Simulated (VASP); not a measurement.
VASP runs on KMgF3 (space group Pm-3m) share one base input (PBEsol GGA, plane waves, VASP's PBE PAW potentials (set 64)) and change the settings named in each case.

**KPOINTS**
```
Automatic
0
G
  4 4 4
```

### INCAR
```
SYSTEM = KMgF3
PREC = Accurate
ENCUT = 400
EDIFF = 1E-6
NELM = 100
ALGO = Normal
LREAL = .FALSE.
LASPH = .TRUE.
ISMEAR = 0
SIGMA = 0.01
GGA = PS
LWAVE = .FALSE.
LCHARG = .FALSE.
ISIF = 2
```

**POSCAR**
```
KMgF3
1
    3.9653410000     0.0000000000     0.0000000000
    0.0000000000     3.9653410000     0.0000000000
    0.0000000000     0.0000000000     3.9653410000
K Mg F
1 1 3
Direct
  0.5000000000   0.5000000000   0.5000000000
  0.0000000000   0.0000000000   0.0000000000
  0.0000000000   0.5000000000   0.0000000000
  0.5000000000   0.0000000000   0.0000000000
  0.0000000000   0.0000000000   0.5000000000
```

POTCAR, in this order: K_sv Mg F (PBE.64 set). Program: vasp_std.

```
change                                                                                                            E(σ→0) (eV/atom)  pressure (GPa)  gap on the mesh (eV)
----------------------------------------------------------------------------------------------------------------  ----------------  --------------  --------------------
base run                                                                                                                   -5.0649           -7.26                  7.27
GGA removed, POTCAR K_sv Mg F (LDA.64 set)                                                                                 -5.4341          -12.33                  7.10
GGA = PE                                                                                                                   -4.8937           -3.54                  7.45
GGA = RP                                                                                                                   -4.6251            1.24                  7.75
GGA = RE                                                                                                                   -4.6389            0.17                  7.69
GGA removed, LMIXTAU = .TRUE., METAGGA = R2SCAN                                                                            -7.5010           -7.75                  8.39
GGA = 91                                                                                                                   -4.9440           -4.30                  7.49
AEXX = 0.25, GGA = PE, HFSCREEN = 0.2, ISYM = 3, LHFCALC = .TRUE., PRECFOCK = Fast                                         -5.9357           -5.53                  9.72
AEXX = 0.25, GGA = PE, HFRCUT = -1, ISYM = 3, LHFCALC = .TRUE., PRECFOCK = Fast                                            -6.1726           -5.70                 10.45
AEXX = 0.25, GGA = PE, HFSCREEN = 0.2, ISYM = 3, LHFCALC = .TRUE., PRECFOCK = Fast, KPOINTS 1×1×1 Γ-centred mesh           -5.5317            6.94                     -
GGA = PE, KPOINTS 1×1×1 Γ-centred mesh                                                                                     -4.2414           11.31                     -
AEXX = 0.25, GGA = PE, HFSCREEN = 0.2, ISYM = 3, LHFCALC = .TRUE., PRECFOCK = Fast, KPOINTS 2×2×2 Γ-centred mesh           -5.9443           -5.87                  9.74
GGA = PE, KPOINTS 2×2×2 Γ-centred mesh                                                                                     -4.8882           -3.64                  7.45
```
 Energies of different potentials or functionals have different zeros.  At 400 eV the pressures carry a Pulay error that makes them too negative, large enough here to change their sign, so they don't tell whether the cell is stretched or compressed; compare them only with each other.

Left out are runs that ran out of time, are held back, or changed the cell or the kind of run, fixed moments of cells without a moment, rows past the twelfth, gaps on odd meshes, pressures of charged cells and columns that move by less than the noise.

The structure comes from a computed database's KMgF3 entry; how it stands against other phases isn't given here. The cell was not relaxed at this level, its lattice was scaled by up to 2.5 %.
